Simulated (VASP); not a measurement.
Unreconstructed slabs of Si (diamond), relaxed within the symmetry of the bulk cut: no dimers form on (100), and the surface atoms of (110) stay level instead of buckling, which would lower the energy. All values below come from PBEsol GGA, VASP's PBE PAW potentials (set 64) (plane waves; VASP).

Slab and bulk use different k-meshes, so the surface energy is good to a few per cent at best.

**Question.** Order the faces (110) [12 atoms], (100) [8 atoms] by surface energy, lowest first.

**Answer.** (110) [12 atoms] (1.86 J/m²), (100) [8 atoms] (2.29 J/m²)

**Question.** And what are their work functions?

**Answer.** (110) [12 atoms] 4.79 eV, (100) [8 atoms] 5.44 eV.

Runs of the series that failed, ran out of time, didn't relax or are held back are left out, and each face is given by its thickest slab.

The cell is a thin slab with vacuum, built from Si (diamond).
